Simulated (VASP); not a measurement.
# V3Ru (Fm-3m) in VASP: a series of runs

V3Ru is run at these levels: PBEsol; tasks: single point, relaxation of cell and atoms.

Program: VASP 6.6.1. These are calculated values, not measurements. Logs are shortened: lines on timing, memory, paths and dates and some standing lists are left out, and cuts for length are marked.

## (1) The cell of the first run

The structure is cubic, space group Fm-3m (No. 225). Conventional cell: a = 5.907 Å, b = 5.907 Å, c = 5.907 Å, α = 90.00°, β = 90.00°, γ = 90.00°. Within 3.4 Å of Ru (site symmetry m-3m) lie 14 V at 2.56 to 2.95 Å. Within 3.4 Å of V (site symmetry m-3m) lie 8 V at 2.56 Å and 6 Ru at 2.95 Å. Within 3.4 Å of V (site symmetry -43m) lie 4 Ru at 2.56 Å and 10 V at 2.56 to 2.95 Å.

## (2) Single point, PBEsol, collinear spin, ferromagnetic start

INCAR

```
SYSTEM = V3Ru
PREC = Accurate ; ENCUT = 500
EDIFF = 1E-6 ; ISMEAR = -1
SIGMA = 0.1 ; LREAL = .False.
LASPH = .True. ; NELM = 200
ALGO = Normal ; ISIF = 2
LWAVE = .False. ; LCHARG = .False.
ISPIN = 2 ; MAGMOM = 0 1.5 1.5 1.5
LORBIT = 11 ; LMAXMIX = 4
GGA = PS ; NBANDS = 38
GGA_COMPAT = .False.
```

KPOINTS

```
regular mesh
0
Gamma
  6 6 6
  0 0 0
```

POSCAR

```
V3Ru
1.0
    0.0000000000      2.9536163614      2.9536163614
    2.9536163614      0.0000000000      2.9536163614
    2.9536163614      2.9536163614      0.0000000000
Ru V
1 3
Direct
    0.0000000000      0.0000000000      0.0000000000
    0.5000000000      0.5000000000      0.5000000000
    0.2500000000      0.2500000000      0.2500000000
    0.7500000000      0.7500000000      0.7500000000
```

Potentials or basis: VASP PAW PBE potentials, release 64 (Ru_pv, V_sv).

The run is started by

```console
> cat potpaw_PBE.64/Ru_pv/POTCAR potpaw_PBE.64/V_sv/POTCAR > POTCAR
> mpirun -np 1 vasp_std > vasp.out
```

OUTCAR:

```text
SYSTEM = V3Ru
   PREC = Accurate
   ENCUT = 500
   EDIFF = 1E-6
   ISMEAR = -1
   LREAL = .False.
   LASPH = .True.
   NELM = 200
   ISIF = 2
   ISPIN = 2
   LORBIT = 11
   GGA = PS

 ion  position               nearest neighbor table
   1  0.000  0.000  0.000-   4 2.56   4 2.56   4 2.56   3 2.56   4 2.56   3 2.56   3 2.56   3 2.56
                             2 2.95   2 2.95   2 2.95   2 2.95   2 2.95   2 2.95
   2  0.500  0.500  0.500-   3 2.56   3 2.56   3 2.56   3 2.56   4 2.56   4 2.56   4 2.56   4 2.56
                             1 2.95   1 2.95   1 2.95   1 2.95   1 2.95   1 2.95
   3  0.250  0.250  0.250-   1 2.56   1 2.56   1 2.56   1 2.56   2 2.56   2 2.56   2 2.56   2 2.56

   4  0.750  0.750  0.750-   2 2.56   2 2.56   2 2.56   1 2.56   2 2.56   1 2.56   1 2.56   1 2.56

  LATTYP: Found a face centered cubic cell.
 ALAT       =     5.9072327228

  Lattice vectors:

 A1 = (   0.0000000000,   2.9536163614,   2.9536163614)
 A2 = (   2.9536163614,   0.0000000000,   2.9536163614)
 A3 = (   2.9536163614,   2.9536163614,   0.0000000000)

Analysis of symmetry for initial positions (statically):
=====================================================================
 Subroutine PRICEL returns:
 Original cell was already a primitive cell.

 Routine SETGRP: Setting up the symmetry group for a
 face centered cubic supercell.

 Subroutine GETGRP returns: Found 48 space group operations
 (whereof 48 operations were pure point group operations)
 out of a pool of 48 trial point group operations.

The static configuration has the point symmetry O_h .

Analysis of symmetry for dynamics (positions and initial velocities):
=====================================================================
 Subroutine PRICEL returns:
 Original cell was already a primitive cell.

 Routine SETGRP: Setting up the symmetry group for a
 face centered cubic supercell.

 Subroutine GETGRP returns: Found 48 space group operations
 (whereof 48 operations were pure point group operations)
 out of a pool of 48 trial point group operations.

The dynamic configuration has the point symmetry O_h .

Analysis of structural, dynamic, and magnetic symmetry:
=====================================================================
 Subroutine PRICEL returns:
 Original cell was already a primitive cell.

 Routine SETGRP: Setting up the symmetry group for a
 face centered cubic supercell.

 Subroutine GETGRP returns: Found 48 space group operations
 (whereof 48 operations were pure point group operations)
 out of a pool of 48 trial point group operations.

The overall configuration has the point symmetry O_h .

 Subroutine INISYM returns: Found 48 space group operations
 (whereof 48 operations are pure point group operations),
 and found     1 'primitive' translations

----------------------------------------------------------------------------------------

                                     Primitive cell

  volume of cell :      51.5338

  direct lattice vectors                    reciprocal lattice vectors
     0.000000000  2.953616361  2.953616361    -0.169284003  0.169284003  0.169284003
     2.953616361  0.000000000  2.953616361     0.169284003 -0.169284003  0.169284003
     2.953616361  2.953616361  0.000000000     0.169284003  0.169284003 -0.169284003

  length of vectors
     4.177044316  4.177044316  4.177044316     0.293208494  0.293208494  0.293208494

  position of ions in fractional coordinates (direct lattice)
     0.000000000  0.000000000  0.000000000
     0.500000000  0.500000000  0.500000000
     0.250000000  0.250000000  0.250000000
     0.750000000  0.750000000  0.750000000

  ion indices of the primitive-cell ions
   primitive index   ion index
                 1           1
                 2           2
                 3           3
                 4           4

----------------------------------------------------------------------------------------

 KPOINTS: regular mesh

Automatic generation of k-mesh.
 Grid dimensions read from file:
 generate k-points for:    6    6    6

 Generating k-lattice:

  Cartesian coordinates                     Fractional coordinates (reciprocal lattice)
    -0.028214000  0.028214000  0.028214000     0.166666667  0.000000000  0.000000000
     0.028214000 -0.028214000  0.028214000     0.000000000  0.166666667  0.000000000
     0.028214000  0.028214000 -0.028214000     0.000000000  0.000000000  0.166666667

  Length of vectors
     0.048868082  0.048868082  0.048868082

  Shift w.r.t. Gamma in fractional coordinates (k-lattice)
     0.000000000  0.000000000  0.000000000

 Subroutine IBZKPT returns following result:
 ===========================================

 Found     16 irreducible k-points:

 Following reciprocal coordinates:
            Coordinates               Weight
  0.000000  0.000000  0.000000      1.000000
  0.166667  0.000000  0.000000      8.000000
  0.333333  0.000000  0.000000      8.000000
  0.500000  0.000000  0.000000      4.000000
  0.166667  0.166667  0.000000      6.000000
  0.333333  0.166667  0.000000     24.000000
[... 8 lines left out ...]
 -0.333333  0.333333  0.166667     24.000000
 -0.333333  0.500000  0.166667     12.000000
   k-points           NKPTS =     16   k-points in BZ     NKDIM =     16   number of bands    NBANDS=     38
   number of dos      NEDOS =    301   number of ions     NIONS =      4
   total plane-waves  NPLWV =  27000
   dimension x,y,z NGX =    30 NGY =   30 NGZ =   30
   dimension x,y,z NGXF=    60 NGYF=   60 NGZF=   60
   ions per type =               1   3
   NGX,Y,Z   is equivalent  to a cutoff of  11.94, 11.94, 11.94 a.u.
   NGXF,Y,Z  is equivalent  to a cutoff of  23.88, 23.88, 23.88 a.u.
 SYSTEM =  V3Ru
   PREC   = accura    normal or accurate (medium, high low for compatibility)
   ISTART =      0    job   : 0-new  1-cont  2-samecut
   ICHARG =      2    charge: 1-file 2-atom 10-const
   ISPIN  =      2    spin polarized calculation?
   LNONCOLLINEAR =      F non collinear calculations
   LSORBIT =      F    spin-orbit coupling
   LASPH  =      T    aspherical Exc in radial PAW
   ENCUT  =  500.0 eV  36.75 Ry    6.06 a.u.   7.62  7.62  7.62*2*pi/ulx,y,z
   NELM   =    200;   NELMIN=  2; NELMDL= -5     # of ELM steps
   EDIFF  = 0.1E-05   stopping-criterion for ELM
   LREAL  =      F    real-space projection
   EDIFFG = 0.1E-04   stopping-criterion for IOM
   NSW    =      0    number of steps for IOM
   IBRION =     -1    ionic relax: 0-MD 1-quasi-New 2-CG
   NFREE  =      0    steps in history (QN), initial steepest desc. (CG)
   ISIF   =      2    stress and relaxation
   ISYM   =      2    0-nonsym 1-usesym 2-fastsym
   POTIM  = 0.5000    time-step for ionic-motion
   TEBEG  =    0.0;   TEEND  =   0.0 temperature during run
   PSTRESS=    0.0 pullay stress
   NELECT =      53.0000    total number of electrons
   NUPDOWN=      -1.0000    fix difference up-down
   EMIN   =  10.00;   EMAX   =-10.00  energy-range for DOS
   EFERMI =   0.00;   METHOD = LEGACY
   ISMEAR =    -1;   SIGMA  =   0.10  broadening in eV -4-tet -1-fermi 0-gaus
   EFERMI_NEDOS =   21; number of points for ismear=-14 and -15
   IALGO  =     38    algorithm
   IMIX   =      4    mixing-type and parameters
     AMIX     =   0.40;   BMIX     =  1.00
     AMIX_MAG =   1.60;   BMIX_MAG =  1.00
  volume/ion in A,a.u.               =      12.88        86.94
  Fermi-wavevector in a.u.,A,eV,Ry     =   1.652479  3.122733 37.153265  2.730688
  Thomas-Fermi vector in A             =   2.741081
   LORBIT       =     11    0 simple, 1 ext, 2 COOP (PROOUT), +10 PAW based schemes
   GGA     = PS    functional components
   LHFCALC =     F    Hartree Fock is set to
   AEXX    =    0.0000 exact exchange contribution
   IVDW    =     0    specifies the selected vdW correction
   LEPSILON=     F    determine dielectric tensor
   LRPA    =     F    only Hartree local field effects (RPA)
 spin polarized calculation
  energy-cutoff  :      500.00
  volume of cell :       51.53
 maximum number of plane-waves:      1316
   NGX = 15   NGY = 15   NGZ = 15

 number of electron      53.0000009 magnetization      -0.0072150

 number of electron      53.0000009 magnetization       0.0000198

 Free energy of the ion-electron system (eV)
  ---------------------------------------------------
  ext. energy  EPLUGINS =         0.00000000
  ---------------------------------------------------
  free energy    TOTEN  =       -40.24149379 eV

  energy without entropy =      -40.15996181  energy(sigma->0) =      -40.20072780

 E-fermi :  11.2321     XC(G=0): -13.6400

 val. band max:       11.2310365871   @ k =   0.1667   0.0000   0.0000
 cond. band min:      11.4389778257   @ k =   0.3333   0.3333   0.0000
 fundamental gap:      0.2079412386
 Fermi energy:        11.2320827436

 spin component 1

 k-point     1 :       0.0000    0.0000    0.0000
  band No.  band energies     occupation
      1     -52.6032      1.00000
      2     -52.5039      1.00000
      3     -52.0761      1.00000
      4     -31.6620      1.00000
      5     -31.6620      1.00000
      6     -31.6620      1.00000
[... 30 lines left out ...]
     37      21.3018      0.00000
     38      21.3018      0.00000
[... 613 lines left out ...]
     37      14.5779      0.00000
     38      14.6818      0.00000
 Fermi energy:        11.2320827436

 spin component 2

 k-point     1 :       0.0000    0.0000    0.0000
  band No.  band energies     occupation
      1     -52.6033      1.00000
      2     -52.5040      1.00000
      3     -52.0760      1.00000
      4     -31.6620      1.00000
      5     -31.6620      1.00000
      6     -31.6620      1.00000
[... 30 lines left out ...]
     37      21.3018      0.00000
     38      21.3018      0.00000
[... 613 lines left out ...]
     37      14.5779      0.00000
     38      14.6864      0.00000

------------------------ aborting loop because EDIFF is reached ----------------------------------------

  FORCE on cell =-STRESS in cart. coord.  units (eV):
  Direction    XX          YY          ZZ          XY          YZ          ZX
  --------------------------------------------------------------------------------------
  -------------------------------------------------------------------------------------
  Total        0.0488100      0.0488100      0.0488100     -0.0000000     -0.0000000      0.0000000
  in kB        1.5174942      1.5174942      1.5174942     -0.0000000     -0.0000000      0.0000000
  external PRESSURE =       1.5174942 kB  Pullay stress =       0.0000000 kB

 VOLUME and BASIS-vectors are now :
 -----------------------------------------------------------------------------
  energy-cutoff  :      500.00
  volume of cell :       51.53
      direct lattice vectors                 reciprocal lattice vectors
     0.000000000  2.953616361  2.953616361    -0.169284003  0.169284003  0.169284003
     2.953616361  0.000000000  2.953616361     0.169284003 -0.169284003  0.169284003
     2.953616361  2.953616361  0.000000000     0.169284003  0.169284003 -0.169284003

 POSITION                                       TOTAL-FORCE (eV/Angst)
 -----------------------------------------------------------------------------------
      0.00000      0.00000      0.00000        -0.000000     -0.000000     -0.000000
      2.95362      2.95362      2.95362        -0.000000     -0.000000     -0.000000
      1.47681      1.47681      1.47681        -0.000000     -0.000000     -0.000000
      4.43042      4.43042      4.43042         0.000000      0.000000      0.000000
 -----------------------------------------------------------------------------------
    total drift:                                0.000000     -0.000000      0.000000

  FREE ENERGIE OF THE ION-ELECTRON SYSTEM (eV)
  ---------------------------------------------------
  free  energy   TOTEN  =       -40.2414937893 eV

  energy  without entropy=      -40.1599618143  energy(sigma->0) =      -40.20072780

 total charge

# of ion       s       p       d       tot
------------------------------------------
    1        0.453   6.345   5.982  12.780
    2        2.330   6.226   3.193  11.749
    3        2.349   6.263   3.099  11.711
    4        2.349   6.263   3.099  11.711
--------------------------------------------------
tot          7.480  25.098  15.374  47.952

 magnetization (x)

# of ion       s       p       d       tot
------------------------------------------
    1       -0.000  -0.000   0.000   0.000
    2        0.000  -0.000   0.000   0.000
    3       -0.000  -0.000  -0.000  -0.000
    4       -0.000  -0.000  -0.000  -0.000
--------------------------------------------------
tot         -0.000  -0.000   0.000   0.000
```

Wall time 2.1 min (1 thread of Intel Xeon Platinum 8175M at 2.50GHz (Skylake/Cascade Lake), shared host); peak memory 0.21 GiB.

Results:

* Free energy: -40.2415 eV
* Pressure: 0.2 GPa
* Net moment: 0.00 μB per cell
* Valence electrons inside the program's atomic spheres: Ru 12.78; V 11.75, 11.71 (each value once)

Caveat: the PAW data sets were made with another functional, which shifts forces and pressure a little.

## (3) Relaxation of cell and atoms, PBEsol, collinear spin, ferromagnetic start

This run uses another cell than the first one, of 15.11 Å³/atom.

INCAR

```
PREC = Accurate ; ENCUT = 500
EDIFF = 1E-7 ; ISMEAR = -1
SIGMA = 0.1 ; LREAL = F
LASPH = T ; NELM = 200
ALGO = Normal ; ISIF = 3
LWAVE = F ; LCHARG = F
ISPIN = 2 ; MAGMOM = 0 1.5 1.5 1.5
LORBIT = 11 ; LMAXMIX = 4
GGA = PS ; IBRION = 2
NSW = 50 ; EDIFFG = -0.03
GGA_COMPAT = F ; NELMIN = 4
```

KPOINTS

```
Automatic mesh
0
Gamma
  6 6 6
```

POSCAR

```
V3Ru
1.0
    0.0000000000      3.1150000000      3.1150000000
    3.1150000000      0.0000000000      3.1150000000
    3.1150000000      3.1150000000      0.0000000000
Ru V
1 3
Direct
    0.0000000000      0.0000000000      0.0000000000
    0.5000000000      0.5000000000      0.5000000000
    0.2500000000      0.2500000000      0.2500000000
    0.7500000000      0.7500000000      0.7500000000
```

Potentials or basis: VASP PAW PBE potentials, release 64 (Ru_pv, V_sv).

The run is started by

```console
> cat potpaw_PBE.64/Ru_pv/POTCAR potpaw_PBE.64/V_sv/POTCAR > POTCAR
> mpirun -np 1 vasp_std > vasp.out
```

Wall time 9.3 min (1 thread of Intel Xeon Platinum 8175M at 2.50GHz (Skylake/Cascade Lake), shared host); peak memory 0.24 GiB.

Results (log left out):

```yaml
Free_energy: -40.2461 eV
Relaxed_volume: 12.89 Å³/atom
Relaxed_cell: a = 4.178 Å, b = 4.178 Å, c = 4.178 Å, α = 60.00°, β = 60.00°, γ = 60.00°
Space_group_after_relaxing_to_0.1_Å: Fm-3m (No. 225)
Energy_gained_by_relaxing: 219.2 meV/atom
Ionic_steps: 5
Pressure_after_relaxing: 0.1 GPa
Net_moment: 0.00 μB per cell
Valence_electrons_inside_the_program's_atomic_spheres: Ru 12.78; V 11.75, 11.71 (each value once)
```

The path:
```tsv
step	energy change (eV)	largest force (eV/Å)	pressure (GPa)	volume (Å³)
1	0.0000	0.0000	-27.56	60.45
2	1.9058	0.0000	98.68	40.44
3	-0.8719	0.0000	-2.68	52.17
4	-0.8765	0.0000	-0.72	51.73
5	-0.8769	0.0000	0.06	51.57
```

Final structure:
```xyz
4
Lattice="0.0000 2.9543 2.9543 2.9543 0.0000 2.9543 2.9543 2.9543 0.0000" Properties=species:S:1:pos:R:3 pbc="T T T"
Ru    0.0000    0.0000    0.0000
V     2.9543    2.9543    2.9543
V     1.4771    1.4771    1.4771
V     4.4315    4.4315    4.4315
```

Levels at points of the mesh, in eV from the Fermi level:
Spin up:
```
           k point  band 23  band 24  band 25  band 26  band 27  band 28  band 29  band 30  band 31  band 32
(0.00, 0.00, 0.00)    -1.59    -1.59    -0.30    -0.30    -0.30     1.20     1.20     2.46     2.48     2.48
(0.50, 0.00, 0.00)    -1.88    -1.88    -1.27    -1.20    -1.20     1.36     1.36     1.92     1.92     2.18
(0.50, 0.50, 0.00)    -1.21    -0.19    -0.19     0.35     0.35     0.70     1.44     1.48     1.48     1.50
```
Spin down:
```
           k point  band 25  band 26  band 27  band 28  band 29  band 30
(0.00, 0.00, 0.00)    -0.30    -0.30    -0.30     1.20     1.20     2.46
(0.50, 0.00, 0.00)    -1.27    -1.20    -1.20     1.36     1.36     1.92
(0.50, 0.50, 0.00)    -0.19     0.35     0.35     0.70     1.44     1.48
```

Caveat: the PAW data sets were made with another functional, which shifts forces and pressure a little.
